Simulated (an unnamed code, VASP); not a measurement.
# BaB8O13 (random start for glassy BaB8O13) in two plane-wave programs

Wanted: the spread between two codes on one cell, functional and k mesh. The cell is taken from a series of runs on this material, whose earlier steps may have relaxed, scaled, displaced or heated it; both programs get it as it stands.

Program: the unnamed code. Level of theory: plane waves, with VASP 6.6.1 beside it; PBE. Results are calculated unless marked as measured.

## 1. The structure

The cell holds 220 atoms: 80 B, 10 Ba and 130 O. Cell: a = 21.640 Å, b = 10.820 Å, c = 10.820 Å, α = 90.0°, β = 90.0°, γ = 90.0°. As first built, before any earlier steps moved the atoms or strained the cell (in the runner's words): 110 atoms (40 B, 5 Ba, 65 O) packed at random in a cube at 2.83 g/cm^3 and pushed apart as soft spheres, cations and anions kept from their own kind; a start for melting by ab initio MD, not an equilibrated structure. The density is a measured one. The cell was repeated 2 x 1 x 1. Then every atom was moved at random, 0.03 A r.m.s. a Cartesian component (hydrogen 0.6 of that).

## 2. VASP: single point, PBE

With cell and atoms fixed, the geometry can't cause a difference; cores, projectors, grids and the points listed under the comparison can.

Lines of VASP's logs that name or quote its potential files are left out.

INCAR

```
SYSTEM = BaB8O13
PREC = Accurate
ENCUT = 520
EDIFF = 1E-06
NELM = 120
ISMEAR = -1
SIGMA = 0.05
LREAL = Auto
ALGO = Normal
GGA = PE
NBANDS = 714
LORBIT = 11
LWAVE = .FALSE.
LCHARG = .FALSE.
ISIF = 2
LASPH = .TRUE.
GGA_COMPAT = .FALSE.
```

POSCAR

```
BaB8O13
1.0
   21.6404000000      0.0000000000      0.0000000000
    0.0000000000     10.8202000000      0.0000000000
    0.0000000000      0.0000000000     10.8202000000
B Ba O
80 10 130
Direct
    0.1407000000      0.2108500000      0.0182600000
    0.1980100000      0.0309700000      0.6210200000
    0.1905600000      0.6028900000      0.6406900000
    0.1531300000      0.6829000000      0.4266600000
    0.3934800000      0.0195800000      0.8775900000
    0.2183300000      0.4349900000      0.0413800000
    0.0422200000      0.0739200000      0.1849500000
    0.2119400000      0.8819700000      0.1041900000
    0.2505500000      0.7796000000      0.8642500000
    0.4340100000      0.1229100000      0.7305900000
    0.0055600000      0.2805100000      0.5318000000
    0.3262900000      0.6187000000      0.3402000000
    0.4497700000      0.1776600000      0.3695500000
    0.0352600000      0.6074200000      0.4174700000
    0.2068600000      0.0862400000      0.1445700000
    0.3098600000      0.5473300000      0.6245300000
    0.4725100000      0.9370800000      0.1873700000
    0.4350300000      0.7827200000      0.8401100000
    0.2497100000      0.6354400000      0.0774200000
    0.2287300000      0.2549800000      0.3133600000
    0.0556900000      0.4687000000      0.0980500000
    0.2926600000      0.2111000000      0.8414900000
    0.0671200000      0.8962000000      0.2596500000
    0.4557200000      0.8484900000      0.3817900000
    0.3126400000      0.1743000000      0.6154400000
    0.0401500000      0.7667800000      0.9976400000
    0.0475800000      0.0737700000      0.5394200000
    0.1909700000      0.0934400000      0.8309400000
    0.4164600000      0.5643900000      0.5725700000
    0.3176500000      0.3782200000      0.1642400000
[... 184 atom lines left out ...]
    0.8521500000      0.6459600000      0.4679600000
    0.7197600000      0.6223000000      0.2647800000
    0.8842700000      0.9911400000      0.3626800000
    0.7616300000      0.4158500000      0.2382600000
    0.6612500000      0.6939200000      0.8362900000
    0.5285400000      0.7074800000      0.7272500000
```

KPOINTS

```
Automatic mesh
0
Gamma
1 1 1
0 0 0
```

Potentials, in the order of the species: B, Ba_sv and O (PBE family, release 64).

Run with:

```sh
$ export OMP_NUM_THREADS=3
$ mpirun -np 1 vasp_gam
```

Numbers of over 12 decimals in the logs are rounded to 6 here.

What it wrote:

```text
[banner, memory and clock lines left out]
running    1 mpi-ranks, on    1 nodes
[...]
Offloading initialized ...    1 GPUs detected
[...]
LDA part: xc-table for (Slater+PW92), standard interpolation
 POSCAR, INCAR and KPOINTS ok, starting setup
[...]
entering main loop
       N       E                     dE             d eps       ncg     rms          rms(c)
DAV:   1     0.981883963887E+04    0.98188E+04   -0.66296E+05  1444   0.156E+03
DAV:   2    -0.179213696012E+03   -0.99981E+04   -0.93893E+04  1704   0.369E+02
DAV:   3    -0.126512136410E+04   -0.10859E+04   -0.10420E+04  1800   0.117E+02
DAV:   4    -0.130963168915E+04   -0.44510E+02   -0.44141E+02  1920   0.232E+01
[...]
DAV:  37    -0.113549801198E+04    0.13991E-05   -0.38644E-05  1904   0.859E-03    0.339E-02
DAV:  38    -0.113549801036E+04    0.16118E-05   -0.17318E-05  1768   0.600E-03    0.193E-02
DAV:  39    -0.113549801059E+04   -0.22901E-06   -0.56531E-06  1384   0.395E-03
   1 F= -.11354980E+04 E0= -.11349263E+04  d E =-.114342E+01
```

Parts of OUTCAR (step 2):

```text
  FREE ENERGIE OF THE ION-ELECTRON SYSTEM (eV)
  ---------------------------------------------------
  free  energy   TOTEN  =     -1135.4980105927 eV

  energy  without entropy=    -1134.3545870679  energy(sigma->0) =    -1134.92629883
```

Harder data sets than Ba_sv exist (the GW ones), and pressures, volumes and forces can shift noticeably with them.

## 3. The unnamed code: single point, PBE

The unnamed code runs on its PAW soft_1 files.

The same cell, functional, mesh and smearing now go to the unnamed code, which takes its cutoff from its data sets.

input.yaml

```yaml
crystal:
  lattice:
    - [21.6404, 0.0, 0.0]
    - [0.0, 10.8202, 0.0]
    - [0.0, 0.0, 10.8202]
  atoms:
    - { symbol: B, position: [0.1407, 0.21085, 0.01826] }
    - { symbol: B, position: [0.19801, 0.03097, 0.62102] }
    - { symbol: B, position: [0.19056, 0.60289, 0.64069] }
    - { symbol: B, position: [0.15313, 0.6829, 0.42666] }
    - { symbol: B, position: [0.39348, 0.01958, 0.87759] }
    - { symbol: B, position: [0.21833, 0.43499, 0.04138] }
    - { symbol: B, position: [0.04222, 0.07392, 0.18495] }
    - { symbol: B, position: [0.21194, 0.88197, 0.10419] }
    - { symbol: B, position: [0.25055, 0.7796, 0.86425] }
    - { symbol: B, position: [0.43401, 0.12291, 0.73059] }
    - { symbol: B, position: [0.00556, 0.28051, 0.5318] }
    - { symbol: B, position: [0.32629, 0.6187, 0.3402] }
    - { symbol: B, position: [0.44977, 0.17766, 0.36955] }
    - { symbol: B, position: [0.03526, 0.60742, 0.41747] }
    - { symbol: B, position: [0.20686, 0.08624, 0.14457] }
    - { symbol: B, position: [0.30986, 0.54733, 0.62453] }
    - { symbol: B, position: [0.47251, 0.93708, 0.18737] }
    - { symbol: B, position: [0.43503, 0.78272, 0.84011] }
    - { symbol: B, position: [0.24971, 0.63544, 0.07742] }
    - { symbol: B, position: [0.22873, 0.25498, 0.31336] }
    - { symbol: B, position: [0.05569, 0.4687, 0.09805] }
    - { symbol: B, position: [0.29266, 0.2111, 0.84149] }
    - { symbol: B, position: [0.06712, 0.8962, 0.25965] }
    - { symbol: B, position: [0.45572, 0.84849, 0.38179] }
    - { symbol: B, position: [0.31264, 0.1743, 0.61544] }
    - { symbol: B, position: [0.04015, 0.76678, 0.99764] }
    - { symbol: B, position: [0.04758, 0.07377, 0.53942] }
    - { symbol: B, position: [0.19097, 0.09344, 0.83094] }
    - { symbol: B, position: [0.41646, 0.56439, 0.57257] }
    - { symbol: B, position: [0.31765, 0.37822, 0.16424] }
[... 184 atom lines left out ...]
    - { symbol: O, position: [0.85215, 0.64596, 0.46796] }
    - { symbol: O, position: [0.71976, 0.6223, 0.26478] }
    - { symbol: O, position: [0.88427, 0.99114, 0.36268] }
    - { symbol: O, position: [0.76163, 0.41585, 0.23826] }
    - { symbol: O, position: [0.66125, 0.69392, 0.83629] }
    - { symbol: O, position: [0.52854, 0.70748, 0.72725] }
kpoints:
  mp_grid: { grid: [1, 1, 1] }
hamiltonian:
  xc: pbe
  pseudopotentials: { kind: paw, paw: { folder: soft_1 } }
scf:
  occupations: { method: fermi_dirac, width: 0.05 }
output:
  forces: true
  eigenvalues: true
```

Run with:

```sh
$ dft run input.yaml --threads 4 --pin off --max-ram 15872MiB --backend cpu --events-out ev --progress --plain --runs-dir out
```

What it wrote:

```text
Engine: dft, aarch64-unknown-linux-gnu
Pseudopotentials: kind: paw
Pseudopotential: B, paw, valence charge 3, recommended cutoff 420 eV (normal), soft_1/B.paw
Pseudopotential: Ba, paw, valence charge 10, recommended cutoff 420 eV (normal), soft_1/Ba.paw
Pseudopotential: O, paw, valence charge 6, recommended cutoff 420 eV (normal), soft_1/O.paw
Functional definition: PBE
  parameter kappa = 0.804
  parameter beta = 0.066725
  exchange = pbe_x(kappa = kappa, mu = beta*pi^2/3)
  correlation = pbe_c(beta = beta)
Crystal: 220 atoms, lattice volume = 2533.587 Å³
Basis set: ecut = 420 eV, 49609 PW (Γ), exchange–correlation on 300×150×150 points (8 copies of the dense FFT grid, shifted against one another)
Bands: 780, of which v1, the nominal top of the filled ones, is band 560 counted from 1 (559 counted from 0)
Symmetry: 1 space group operations
Space group: P1 (ITA 1), of the structure as read, at distance tolerance 1.4e-4 Å
k-points: 1
Non-local potential: B, projectors of the file, l = 0: 2, l = 1: 2, l = 2: 1
Non-local potential: Ba, projectors of the file, l = 0: 3, l = 1: 2, l = 2: 2, l = 3: 2
Non-local potential: O, projectors of the file, l = 0: 2, l = 1: 2, l = 2: 1
PAW form: soft (Blöchl's): semilocal exchange-correlation on the pseudo side does not see the compensation charge
PAW one-centre angular grid: B, 110 points (default); XC on 64 Gauss nodes
PAW one-centre angular grid: Ba, 194 points (default); XC on 64 Gauss nodes
PAW one-centre angular grid: O, 110 points (default); XC on 64 Gauss nodes
Initial density: superposition of atomic densities (chi_scale 0.1, normalization cell), built separately for each of the 5 bonded fragments (scf.initial_density.interfragment_charge_transfer: auto; true builds it for the cell as a whole; a typed value also counts as a typed key of the start: scf.initial_density.chi_scale says what that changes, if anything)
Initial wavefunctions: pseudopotential atomic-orbital guess
Functional: x = pbe(κ = 0.804, μ = 0.219515), c = pbe(β = 0.066725)
SCF iter   1: F=—  HF=-145599.039960 eV  |F-HF|=—  |Δ(HF+E_count)|=         —  Δρ=1.74e-1  dr2=3.57e3  ethr=3.10e-3  ⟨swp⟩=12.0  Hψ=5190  notcnv=0  defer=105
preconditioner: auto → Kerker (q_TF=auto, 2.381 Å⁻¹)  [metal: Δε(μ)=0.023 eV  Ē_g=10.525 eV  σ=0.050 eV  W_gap=0.11  n_scr=544 (ndim 8)  ℏωp=24.4 eV  f_vac=0.007  D(μ)=74.78/eV (n_scr^D=506)]
SCF iter   2: F=—  HF=-145427.595531 eV  |F-HF|=—  |Δ(HF+E_count)|=    1.71e2  Δρ=7.56e-2  dr2=5.61e2  ethr=3.10e-3  ⟨swp⟩=3.0  Hψ=1573  notcnv=0  defer=153
SCF iter   3: F=—  HF=-145380.983761 eV  |F-HF|=—  |Δ(HF+E_count)|=    4.66e1  Δρ=4.46e-2  dr2=2.07e2  ethr=3.10e-3  ⟨swp⟩=4.0  Hψ=2190  notcnv=0  defer=155
SCF iter   4: F=—  HF=-145360.154493 eV  |F-HF|=—  |Δ(HF+E_count)|=    2.08e1  Δρ=3.56e-2  dr2=6.82e1  ethr=3.10e-3  ⟨swp⟩=3.0  Hψ=1999  notcnv=0  defer=162
SCF iter   5: F=—  HF=-145354.002968 eV  |F-HF|=—  |Δ(HF+E_count)|=    6.15e0  Δρ=1.88e-2  dr2=3.41e1  ethr=3.10e-3  ⟨swp⟩=2.0  Hψ=691  notcnv=0  defer=162
SCF iter   6: F=—  HF=-145351.101567 eV  |F-HF|=—  |Δ(HF+E_count)|=    2.90e0  Δρ=1.78e-2  dr2=1.40e1  ethr=3.04e-3  ⟨swp⟩=5.0  Hψ=1568  notcnv=0  defer=154
SCF iter   7: F=—  HF=-145350.472790 eV  |F-HF|=—  |Δ(HF+E_count)|=   6.29e-1  Δρ=7.66e-3  dr2=2.59e0  ethr=1.25e-3  ⟨swp⟩=2.0  Hψ=660  notcnv=0  defer=154
SCF iter   8: F=—  HF=-145350.383373 eV  |F-HF|=—  |Δ(HF+E_count)|=   8.94e-2  Δρ=2.88e-3  dr2=4.43e-1  ethr=2.31e-4  ⟨swp⟩=4.0  Hψ=643  notcnv=0  defer=154
SCF iter   9: F=—  HF=-145350.372807 eV  |F-HF|=—  |Δ(HF+E_count)|=   1.06e-2  Δρ=1.71e-3  dr2=1.46e-1  ethr=3.95e-5  ⟨swp⟩=1.0  Hψ=897  notcnv=0  defer=154
SCF iter  10: F=—  HF=-145350.371913 eV  |F-HF|=—  |Δ(HF+E_count)|=   8.93e-4  Δρ=7.61e-4  dr2=3.41e-2  ethr=1.30e-5  ⟨swp⟩=1.0  Hψ=621  notcnv=0  defer=154
SCF iter  11: F=—  HF=-145350.372211 eV  |F-HF|=—  |Δ(HF+E_count)|=   2.98e-4  Δρ=4.82e-4  dr2=9.68e-3  ethr=3.05e-6  ⟨swp⟩=2.0  Hψ=638  notcnv=0  defer=154
SCF iter  12: F=—  HF=-145350.372047 eV  |F-HF|=—  |Δ(HF+E_count)|=   1.63e-4  Δρ=2.27e-4  dr2=3.32e-3  ethr=8.65e-7  ⟨swp⟩=2.0  Hψ=624  notcnv=0  defer=154
SCF iter  13: F=—  HF=-145350.372004 eV  |F-HF|=—  |Δ(HF+E_count)|=   4.39e-5  Δρ=1.04e-4  dr2=5.57e-4  ethr=2.96e-7  ⟨swp⟩=2.0  Hψ=622  notcnv=0  defer=154
SCF iter  14: F=—  HF=-145350.372026 eV  |F-HF|=—  |Δ(HF+E_count)|=   2.27e-5  Δρ=6.10e-5  dr2=1.86e-4  ethr=4.97e-8  ⟨swp⟩=3.0  Hψ=1077  notcnv=0  defer=154
SCF iter  15: F=—  HF=-145350.372025 eV  |F-HF|=—  |Δ(HF+E_count)|=   1.26e-6  Δρ=3.45e-5  dr2=5.75e-5  ethr=1.66e-8  ⟨swp⟩=1.0  Hψ=621  notcnv=0  defer=154
SCF iter  16: F=—  HF=-145350.368910 eV  |F-HF|=—  |Δ(HF+E_count)|=   3.11e-3  Δρ=1.33e-5  dr2=8.80e-6  ethr=5.13e-9  ⟨swp⟩=2.0  Hψ=1320  notcnv=0  defer=155
[...]
atom 194  O      2.94685848    -3.17069004    -0.84649321
  atom 195  O     -5.24838166    -0.45450522     0.04287967
  atom 196  O     -1.61002171    -0.23379689    -0.38949447
  atom 197  O      0.68441424    -1.36223933    -4.68080302
  atom 198  O      0.60468599     0.26557944    -0.16952729
  atom 199  O     -0.52268155     5.59830635     0.21047157
  atom 200  O     -2.67300969     2.15208957    -2.82236637
  atom 201  O      2.80963262     0.75384269     0.31042623
  atom 202  O      2.82213834    -2.19090026    -1.22509771
  atom 203  O      1.90199319    -6.18667949     3.07173550
  atom 204  O      4.97999218     1.67295249     0.07834188
  atom 205  O     -1.90228025    -0.37494601    -0.51132342
  atom 206  O      0.12296947     0.98382774     3.62818386
  atom 207  O     -0.20088835    -1.24906814    -0.41875491
  atom 208  O      0.58925455    -0.71636150     5.48200873
  atom 209  O     -2.11428724    -0.26071500     5.38138471
  atom 210  O     -1.75749273     4.67311593    -5.74731500
  atom 211  O     -2.85858932    -5.40632058     0.15230299
  atom 212  O      0.91089733    -1.25214020    -1.15648852
  atom 213  O     -1.60384899    -1.82544411     2.61479020
  atom 214  O     -0.58196282    -0.94884123     1.26613323
  atom 215  O     -1.49577286    -3.72844503    -2.81756369
  atom 216  O      0.01851336    -2.50798007     1.99887836
  atom 217  O     -1.84515121    -1.52093605     4.24028073
  atom 218  O      1.46284867    -4.94424225    -2.43546220
  atom 219  O      0.59071879     1.24233462    -1.01892411
  atom 220  O      5.82842763    -6.56903789    -0.47469661
  max |Σ_I F_I| component: 1.74e-4 eV/Å
--- Band table (eV) ---
  k-point 0: bands = [... 556 lower, 4.4624, 4.4763, 4.4834, 4.4995, 4.5071, 4.5218, 4.5349, 4.5492, ... 216 higher]
```

Elapsed: 2 min, on 4 threads of Arm Neoverse V2, shared host; peak memory 4.6 GiB.

## 4. Comparison

Known differences besides the potentials themselves: the cutoff is 420 eV in the unnamed code and 520 eV in VASP (PREC = Accurate, projectors in real space). Total energies have different zeros and are not compared.

Forces on 10 of the 220 atoms, those with the largest forces and the largest differences (eV/Å; atoms numbered as in POSCAR):

| atom | unnamed code x, y, z | VASP x, y, z |
| --- | --- | --- |
| B61 | 6.644, 0.625, 3.566 | 6.604, 0.727, 3.660 |
| Ba84 | 2.822, 2.111, 0.375 | 2.985, 2.821, 0.753 |
| Ba85 | 1.870, -1.062, -0.472 | 2.371, -1.281, -0.727 |
| Ba89 | 1.760, 0.734, 1.418 | 1.696, 1.157, 1.939 |
| O113 | -6.569, -1.402, -5.360 | -6.565, -1.633, -5.562 |
| O145 | -1.696, 4.538, -5.710 | -2.060, 4.618, -5.939 |
| O155 | 6.018, -6.002, -0.214 | 5.901, -5.916, -0.200 |
| O178 | -6.665, -1.465, -5.017 | -6.654, -1.639, -5.187 |
| O210 | -1.757, 4.673, -5.747 | -2.114, 4.769, -5.974 |
| O220 | 5.828, -6.569, -0.475 | 5.727, -6.481, -0.460 |

The forces differ by 113 meV/Å r.m.s., which is 4.4 % of the r.m.s. force of 2.570 eV/Å (both taken over all components).

## 5. Summary of results

| Property | Result |
| --- | --- |
| r.m.s. force difference (single point, PBE) | 4.4 % of the r.m.s. force |

In words: The r.m.s. force difference is 4.4 % of the r.m.s. force (single point, PBE), beyond the 3 % picked in this series as the mark of a large difference. What causes the difference of the single point, PBE pair stays open here. Such differences can come from data sets, numerical settings and the points named under the comparisons, not from the functional's error against experiment.

[Lines on the potential files, build, host, timing and source positions are cut from VASP's logs without a mark.]

[Logs are printed without paths, hosts, clocks, repeated set-up lines and the standing remarks that a program may print on its own settings, such as how far it seeks lower states.]

[Hosts, paths, dates, database ids (printed as entryN), source tags and the programs' standing remarks are cut or masked in the printed files.]

[VASP runs that did not converge can be left out without a line of their own.]
